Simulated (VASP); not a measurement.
# MoS2: excitons from the Bethe-Salpeter equation, part 2 of 4

Wanted: the lowest vertical excitons of MoS2 and its absorption. The cell has space group P6_3/mmc. The start is a cell from a database of measured crystal structures.

VASP 6.6.1, plane waves and PAW; the level of theory is named at each step.

So far. Step 2 (Relaxation): At LDA, with these data sets, the largest force is down to 2.3e-4 eV/Å.

The database entry behind the starting cell differs from later determinations by our own check (about 0.3 % long), so it need not match the best structure at ambient conditions.

## 3. Ground state

This step: LDA, no spin polarisation; plane waves and PAW (Mo_sv_GW, S_GW) (VASP 6.6.1).

The orbitals come from a self-consistent LDA run with a tight EDIFF and a narrow smearing. KPOINTS_OPT adds the bands along a path, which shows whether the mesh holds the band edges.

Contents of INCAR:

```
SYSTEM = MoS2
PREC = Accurate
ENCUT = 370
EDIFF = 1E-08
NELM = 100
ISMEAR = 0
SIGMA = 0.01
LREAL = .FALSE.
ALGO = Normal
GGA = CA
NBANDS = 32
LASPH = .TRUE.
LORBIT = 11
LWAVE = .TRUE.
LCHARG = .FALSE.
KPAR = 8
```

Contents of POSCAR:

```
MoS2
1.0
    3.1690000000      0.0000000000      0.0000000000
   -1.5845000000      2.7444345046      0.0000000000
    0.0000000000      0.0000000000     12.3240000000
Mo S
2 4
Direct
    0.3333333333      0.6666666667      0.2500000000
    0.6666666667      0.3333333333      0.7500000000
    0.3333333333      0.6666666667      0.6247813319
    0.6666666667      0.3333333333      0.1247813319
    0.3333333333      0.6666666667      0.8752186681
    0.6666666667      0.3333333333      0.3752186681
```

Contents of KPOINTS:

```
Automatic mesh
0
Gamma
6 6 2
0 0 0
```

Contents of KPOINTS_OPT:

```
Line mode
12
Line-mode
Reciprocal
  0.00000000   0.00000000   0.00000000 GAMMA
  0.50000000   0.00000000   0.00000000 M

  0.50000000   0.00000000   0.00000000 M
  0.33333333   0.33333333   0.00000000 K

  0.33333333   0.33333333   0.00000000 K
  0.00000000   0.00000000   0.00000000 GAMMA

  0.00000000   0.00000000   0.00000000 GAMMA
  0.00000000   0.00000000   0.50000000 A

  0.00000000   0.00000000   0.50000000 A
  0.50000000   0.00000000   0.50000000 L

  0.50000000   0.00000000   0.50000000 L
  0.33333333   0.33333333   0.50000000 H

  0.33333333   0.33333333   0.50000000 H
  0.00000000   0.00000000   0.50000000 A

  0.50000000   0.00000000   0.50000000 L
  0.50000000   0.00000000   0.00000000 M

  0.33333333   0.33333333   0.00000000 K
  0.33333333   0.33333333   0.50000000 H
```

The projector-augmented-wave data sets are Mo_sv_GW and S_GW (LDA family, release 64).

Run with:

```console
> mpirun -np 8 vasp_std
```

The log of the run:

```text
[banner, memory and clock lines left out]
running    8 mpi-ranks, on    1 nodes
 distrk:  each k-point on    1 cores,    8 groups
 distr:  one band on    1 cores,    1 groups

 POSCAR found type information on POSCAR MoS
 POSCAR found :  2 types and       6 ions
 [... a notice as in an earlier step ...]

 LDA part: xc-table for (Slater(with rela. corr.)+CA(PZ))
 , standard interpolation
 POSCAR, INCAR and KPOINTS ok, starting setup
 FFT: planning ... GRIDC
 FFT: planning ... GRID_SOFT
 FFT: planning ... GRID
 WAVECAR not read
 entering main loop
       N       E                     dE             d eps       ncg     rms          rms(c)
DAV:   1     0.358140897079E+03    0.35814E+03   -0.24543E+04  1040   0.122E+03
DAV:   2    -0.264091736592E+02   -0.38455E+03   -0.37671E+03  1360   0.507E+02
DAV:   3    -0.559032324926E+02   -0.29494E+02   -0.29301E+02  1296   0.124E+02
DAV:   4    -0.573627860818E+02   -0.14596E+01   -0.14549E+01  1488   0.307E+01
DAV:   5    -0.574179340968E+02   -0.55148E-01   -0.55056E-01  1472   0.519E+00    0.147E+01
DAV:   6    -0.519186622123E+02    0.54993E+01   -0.48707E+01  1544   0.468E+01    0.700E+00
DAV:   7    -0.505863892640E+02    0.13323E+01   -0.10080E+01  1608   0.226E+01    0.394E+00
DAV:   8    -0.504956274019E+02    0.90762E-01   -0.62430E-01  1240   0.484E+00    0.101E+00
DAV:   9    -0.504983825224E+02   -0.27551E-02   -0.82282E-02  1536   0.160E+00    0.442E-01
DAV:  10    -0.504962977973E+02    0.20847E-02   -0.15627E-02  1576   0.110E+00    0.167E-01
DAV:  11    -0.504961468313E+02    0.15097E-03   -0.27678E-03  1488   0.448E-01    0.639E-02
DAV:  12    -0.504960460088E+02    0.10082E-03   -0.42024E-04  1488   0.140E-01    0.131E-02
DAV:  13    -0.504960485196E+02   -0.25108E-05   -0.54031E-05  1480   0.366E-02    0.722E-03
DAV:  14    -0.504960479327E+02    0.58687E-06   -0.34139E-06  1480   0.143E-02    0.250E-03
DAV:  15    -0.504960479032E+02    0.29511E-07   -0.30611E-07  1112   0.351E-03    0.124E-03
DAV:  16    -0.504960479026E+02    0.54479E-09   -0.73535E-08  1200   0.159E-03
   1 F= -.50496048E+02 E0= -.50496048E+02  d E =-.415014E-70
 Start KPOINTS_OPT (optional k-point list driver)
k-point batch [1-14\108]
       N       E                     dE             ncg
DAV:   1    -0.784009702930E+03   -0.13158E+05     1024
DAV:   2    -0.643810092375E+04   -0.56541E+04     1280
DAV:   3    -0.692613942983E+04   -0.48804E+03     1312
DAV:   4    -0.695275887908E+04   -0.26619E+02     1496
DAV:   5    -0.695416608156E+04   -0.14072E+01     1480
DAV:   6    -0.695425945841E+04   -0.93377E-01     1520
DAV:   7    -0.695426823964E+04   -0.87812E-02     1504
DAV:   8    -0.695426934967E+04   -0.11100E-02     1544
DAV:   9    -0.695426955026E+04   -0.20058E-03     1496
DAV:  10    -0.695426958549E+04   -0.35231E-04     1352
DAV:  11    -0.695426959055E+04   -0.50584E-05     1008
DAV:  12    -0.695426959135E+04   -0.80748E-06      824
DAV:  13    -0.695426959150E+04   -0.14575E-06      776
DAV:  14    -0.695426959152E+04   -0.24778E-07      784
DAV:  15    -0.695426959153E+04   -0.79353E-08      776
[...]
k-point batch [99-108\108]
       N       E                     dE             ncg
DAV:   1     0.580931558033E+04   -0.19747E+05      728
DAV:   2     0.217861571986E+04   -0.36307E+04      952
DAV:   3     0.189521855389E+04   -0.28340E+03      904
DAV:   4     0.187881990457E+04   -0.16399E+02     1072
DAV:   5     0.187808653825E+04   -0.73337E+00     1032
DAV:   6     0.187804955883E+04   -0.36979E-01     1024
DAV:   7     0.187804627346E+04   -0.32854E-02     1056
DAV:   8     0.187804598233E+04   -0.29114E-03     1064
DAV:   9     0.187804595506E+04   -0.27265E-04     1032
DAV:  10     0.187804595203E+04   -0.30306E-05      832
DAV:  11     0.187804595166E+04   -0.37284E-06      680
DAV:  12     0.187804595163E+04   -0.26661E-07      624
DAV:  13     0.187804595163E+04   -0.37589E-08      568
 writing wavefunctions
```

Elapsed: 30 s, on 8 MPI ranks of Intel Xeon Platinum 8488C (Sapphire Rapids), shared host; peak memory 1.7 GiB; 3.7 min of CPU time.

Parts of OUTCAR (step 3):

```text
 Found     14 irreducible k-points:

   k-points           NKPTS =     14   k-points in BZ     NKDIM =     14   number of bands    NBANDS=     32

   dimension x,y,z NGX =    20 NGY =   20 NGZ =   80
   dimension x,y,z NGXF=    40 NGYF=   40 NGZF=  160

   ENCUT  =  370.0 eV  27.19 Ry    5.21 a.u.   4.97  4.97 19.33*2*pi/ulx,y,z

   NELECT =      52.0000    total number of electrons

 E-fermi :   7.4408

 k-point     1 :       0.0000    0.0000    0.0000
  band No.  band energies     occupation
    ...
     22       5.0093      2.00000
     23       5.0093      2.00000
     24       6.1000      2.00000
     25       6.1228      2.00000
     26       7.3172      2.00000
     27       9.3446      0.00000
     28       9.3536      0.00000
     29       9.3650      0.00000
     30       9.3710      0.00000
     31       9.5957      0.00000
    ...

 k-point     2 :       0.1667   -0.0000    0.0000
  band No.  band energies     occupation
    ...
     22       4.4578      2.00000
     23       5.1818      2.00000
     24       6.0754      2.00000
     25       6.1487      2.00000
     26       6.5146      2.00000
     27       8.7598      0.00000
     28       9.0827      0.00000
     29       9.1516      0.00000
     30       9.3639      0.00000
     31       9.3677      0.00000
    ...

  Total       -2.9372607     -2.9372607     -0.9179093     -0.0000000      0.0000000      0.0000000
  in kB      -43.9062428    -43.9062428    -13.7209306     -0.0000000      0.0000000      0.0000000
  external PRESSURE =     -33.8444721 kB  Pullay stress =       0.0000000 kB

  energy-cutoff  :      370.00
  volume of cell :      107.18
      direct lattice vectors                 reciprocal lattice vectors
     3.169000000  0.000000000  0.000000000     0.315556958  0.182186895  0.000000000
    -1.584500000  2.744434505  0.000000000     0.000000000  0.364373789  0.000000000
     0.000000000  0.000000000 12.324000000     0.000000000  0.000000000  0.081142486

 POSITION                                       TOTAL-FORCE (eV/Angst)
 -----------------------------------------------------------------------------------
     -0.00000      1.82962      3.08100         0.000000     -0.000000      0.000000
      1.58450      0.91481      9.24300        -0.000000      0.000000      0.000000
     -0.00000      1.82962      7.69981        -0.000000      0.000000      0.008298
      1.58450      0.91481      1.53781         0.000000      0.000000      0.008298
     -0.00000      1.82962     10.78619        -0.000000      0.000000     -0.008298
      1.58450      0.91481      4.62419         0.000000      0.000000     -0.008298
 -----------------------------------------------------------------------------------
    total drift:                               -0.000000      0.000000     -0.000000

  FREE ENERGIE OF THE ION-ELECTRON SYSTEM (eV)
  ---------------------------------------------------
  free  energy   TOTEN  =       -50.4960479026 eV

  energy  without entropy=      -50.4960479026  energy(sigma->0) =      -50.49604790

 total charge
# of ion       s       p       d       f       tot
--------------------------------------------------
    1        2.105   6.051   3.069   0.030  11.256
    2        2.105   6.051   3.069   0.030  11.256
    3        1.350   2.295   0.074   0.000   3.719
    4        1.350   2.295   0.074   0.000   3.719
    5        1.350   2.295   0.074   0.000   3.719
    6        1.350   2.295   0.074   0.000   3.719
--------------------------------------------------
tot          9.613  21.283   6.431   0.061  37.387

[... 3 parts as in an earlier step ...]

[... 7 further parts left out ...]
```

This step gave:

```yaml
free_energy_toten: -50.4960 eV
fermi_energy: 7.441 eV
pressure: -3.384 GPa
least_gap_on_mesh_and_path: 0.8118 eV
least_direct_gap_on_mesh_and_path: 1.618 eV
```

The highest empty bands on the path are converged less tightly, to about 0.1 eV. Electronic bands along the path, in eV, zero at the valence-band top; v1 is the highest filled band, c1 the lowest empty one:

| point | v4 | v3 | v2 | v1 | c1 | c2 | c3 | c4 |
| --- | --- | --- | --- | --- | --- | --- | --- | --- |
| Γ | -2.31 | -1.22 | -1.19 | 0.00 | 2.03 | 2.03 | 2.05 | 2.08 |
| 0.45 of the way | -2.27 | -1.47 | -1.43 | -1.30 | 1.18 | 1.62 | 1.83 | 1.89 |
| M | -1.84 | -1.66 | -1.48 | -1.35 | 1.48 | 1.53 | 1.91 | 2.16 |
| 0.45 of the way | -2.77 | -2.36 | -1.24 | -1.06 | 1.37 | 1.48 | 2.14 | 2.34 |
| K | -2.71 | -2.71 | -0.89 | -0.73 | 0.89 | 0.89 | 1.78 | 2.80 |
| 0.45 of the way | -1.86 | -1.73 | -1.61 | -1.58 | 0.81 | 1.58 | 1.68 | 1.75 |
| Γ | -2.31 | -1.22 | -1.19 | 0.00 | 2.03 | 2.03 | 2.05 | 2.05 |
| 0.55 of the way | -2.31 | -1.95 | -0.61 | -0.08 | 2.03 | 2.03 | 2.04 | 2.04 |
| A | -2.33 | -2.33 | -0.28 | -0.28 | 2.03 | 2.03 | 2.03 | 2.13 |
| 0.55 of the way | -2.16 | -2.16 | -1.56 | -1.56 | 1.51 | 1.51 | 1.59 | 1.59 |
| L | -1.75 | -1.75 | -1.41 | -1.41 | 1.50 | 1.50 | 2.04 | 2.05 |
| 0.45 of the way | -2.60 | -2.60 | -1.14 | -1.14 | 1.43 | 1.43 | 2.21 | 2.21 |
| H | -2.87 | -2.87 | -0.82 | -0.82 | 0.89 | 0.89 | 2.25 | 2.25 |
| 0.55 of the way | -1.72 | -1.72 | -1.48 | -1.48 | 1.20 | 1.20 | 1.72 | 1.72 |
| A | -2.33 | -2.33 | -0.28 | -0.28 | 2.03 | 2.03 | 2.03 | 2.08 |
| jump to L | -1.75 | -1.75 | -1.41 | -1.41 | 1.50 | 1.50 | 2.04 | 2.04 |
| 0.45 of the way | -1.81 | -1.69 | -1.46 | -1.37 | 1.49 | 1.52 | 1.96 | 2.12 |
| M | -1.84 | -1.66 | -1.48 | -1.35 | 1.48 | 1.53 | 1.91 | 2.16 |
| jump to K | -2.71 | -2.71 | -0.89 | -0.73 | 0.89 | 0.89 | 1.78 | 2.80 |
| 0.45 of the way | -2.77 | -2.77 | -0.88 | -0.76 | 0.89 | 0.89 | 1.89 | 2.68 |
| H | -2.87 | -2.87 | -0.82 | -0.82 | 0.89 | 0.89 | 2.25 | 2.25 |

Of the projections kept (Mo, S), the largest for each band there; the rest of the weight can lie on other orbitals:

| point | v4 | v3 | v2 | v1 | c1 | c2 | c3 | c4 |
| --- | --- | --- | --- | --- | --- | --- | --- | --- |
| Γ | Mo 0.56 | S 0.95 | Mo 0.80 | Mo 0.65 | S 0.55 | S 0.55 | S 0.57 | S 0.57 |
| M | S 0.86 | S 0.84 | Mo 0.56 | Mo 0.65 | Mo 0.95 | Mo 0.94 | Mo 0.90 | Mo 0.89 |
| K | S 0.71 | S 0.71 | Mo 0.82 | Mo 0.79 | Mo 0.90 | Mo 0.90 | Mo 0.70 | Mo 0.77 |
| Γ | Mo 0.56 | S 0.95 | Mo 0.80 | Mo 0.65 | S 0.55 | S 0.55 | S 0.57 | S 0.57 |
| A | Mo 0.56 | Mo 0.56 | Mo 0.59 | Mo 0.59 | S 0.56 | S 0.56 | S 0.56 | S 0.58 |
| L | S 0.85 | S 0.85 | Mo 0.61 | Mo 0.61 | Mo 0.94 | Mo 0.94 | Mo 0.89 | Mo 0.89 |

The cell has a gap of 0.812 eV on mesh and path and a pressure of -3.4 GPa, which holds the misfit of the given cell and coordinates with this functional, and any error of cutoff, mesh and data sets. Spin-orbit coupling is left out, which can shift or reorder these edges.

## 4. Empty bands

ALGO = Exact makes the empty bands from the converged ground state in one step. LOPTICS writes the k-derivatives of the orbitals (WAVEDER), which give the long-wavelength limit of the screening.

Contents of INCAR:

```
SYSTEM = MoS2
PREC = Accurate
ENCUT = 370
ISMEAR = 0
SIGMA = 0.01
LREAL = .FALSE.
GGA = CA
NBANDS = 248
LASPH = .TRUE.
ALGO = Exact
NELM = 1
LWAVE = .TRUE.
LCHARG = .FALSE.
LOPTICS = .TRUE.
NEDOS = 1000
CSHIFT = 0.1
```

POSCAR is that of step 3.

KPOINTS is that of step 3.

Run with:

```console
> mpirun -np 8 vasp_std
```

The log of the run:

```text
[banner, memory and clock lines left out]
running    8 mpi-ranks, on    1 nodes
 distrk:  each k-point on    8 cores,    1 groups
 distr:  one band on    1 cores,    8 groups

 POSCAR found type information on POSCAR MoS
 POSCAR found :  2 types and       6 ions
 [... a notice as in an earlier step ...]

 LDA part: xc-table for (Slater(with rela. corr.)+CA(PZ))
 , standard interpolation
 found WAVECAR, reading the header
  number of bands has changed, file:    32 present:   248
  trying to continue reading WAVECAR, but it might fail
 POSCAR, INCAR and KPOINTS ok, starting setup
 FFT: planning ... GRIDC
 FFT: planning ... GRID_SOFT
 FFT: planning ... GRID
 reading WAVECAR
 random initialization beyond band           32
 the WAVECAR file was read successfully
 initial charge from wavefunction
 entering main loop
       N       E                     dE             d eps       ncg     rms          rms(c)
DIA:   1    -0.504960479200E+02   -0.50496E+02    0.00000E+00     0   0.000E+00
   1 F= -.50496048E+02 E0= -.50496048E+02  d E =-.162482-113
 writing wavefunctions
 optical routines
 imaginary and real dielectric function
 recalculating local potential from charge density
 direction            1
 direction            2
 direction            3
```

Elapsed: 22 s, on 8 MPI ranks; peak memory 2.2 GiB; 2.6 min of CPU time.

Parts of OUTCAR (step 4):

```text
 Found     14 irreducible k-points:

   k-points           NKPTS =     14   k-points in BZ     NKDIM =     14   number of bands    NBANDS=    248

   NELECT =      52.0000    total number of electrons

 E-fermi :   7.4761

 k-point     1 :       0.0000    0.0000    0.0000
  band No.  band energies     occupation
    ...
     22       5.0093      2.00000
     23       5.0093      2.00000
     24       6.1000      2.00000
     25       6.1227      2.00000
     26       7.3172      2.00000
     27       9.3430      0.00000
     28       9.3430      0.00000
     29       9.3648      0.00000
     30       9.3648      0.00000
     31       9.5844      0.00000
    ...

 k-point     2 :       0.1667   -0.0000    0.0000
  band No.  band energies     occupation
    ...
     22       4.4578      2.00000
     23       5.1818      2.00000
     24       6.0754      2.00000
     25       6.1488      2.00000
     26       6.5146      2.00000
     27       8.7598      0.00000
     28       9.0820      0.00000
     29       9.1514      0.00000
     30       9.3630      0.00000
     31       9.3637      0.00000
    ...

  Total       -2.9352964     -2.9352964     -0.9157141      0.0000000      0.0000000      0.0000000
  in kB      -43.8768805    -43.8768805    -13.6881158      0.0000000      0.0000000      0.0000000
  external PRESSURE =     -33.8139590 kB  Pullay stress =       0.0000000 kB

 POSITION                                       TOTAL-FORCE (eV/Angst)
 -----------------------------------------------------------------------------------
     -0.00000      1.82962      3.08100        -0.000000     -0.000000      0.000000
      1.58450      0.91481      9.24300         0.000000      0.000000      0.000000
     -0.00000      1.82962      7.69981         0.000000      0.000000      0.008323
      1.58450      0.91481      1.53781         0.000000     -0.000000      0.008323
     -0.00000      1.82962     10.78619         0.000000      0.000000     -0.008323
      1.58450      0.91481      4.62419        -0.000000     -0.000000     -0.008323
 -----------------------------------------------------------------------------------
    total drift:                               -0.000000      0.000000     -0.000000

  FREE ENERGIE OF THE ION-ELECTRON SYSTEM (eV)
  ---------------------------------------------------
  free  energy   TOTEN  =       -50.4960479200 eV

  energy  without entropy=      -50.4960479200  energy(sigma->0) =      -50.49604792

 plasma frequency squared (from intraband transitions) (eV^2)
  --------------------------------------------------------------------------------------
       0.000       0.000       0.000
       0.000       0.000       0.000
       0.000       0.000       0.000

[... 8 parts as in an earlier step ...]

[... 5 further parts left out ...]
```

The gap is read on the k-mesh alone, so it is an upper bound where the band edges lie off the mesh.

A gap read on the k-mesh alone can miss the band edges.

This step gave:

```yaml
gap_on_the_k_mesh: 0.8242 eV
least_direct_gap_on_the_k_mesh: 1.618 eV
```

WAVECAR now holds 248 bands for 52 electrons. Its independent-particle dielectric tensor has xx, yy, zz = 17.0, 17.0, 9.9 on this mesh, which isn't tested for convergence in mesh or bands and lacks local fields.

[end of part 2 of 4]

[Lines on the potential files, build, host, timing and source positions are cut from VASP's logs without a mark.]

[Logs are printed without paths, hosts, clocks, repeated set-up lines and the standing remarks that a program may print on its own settings, such as how far it seeks lower states.]

[Hosts, paths, dates, database ids (printed as entryN), source tags and the programs' standing remarks are cut or masked in the printed files.]

[Pressures printed for these runs are not shown converged in the cutoff: they can be off by several GPa and have the wrong sign.]

[In band tables of VASP the shares of atoms and orbitals are scaled to a sum of 1 inside the atoms' spheres.]
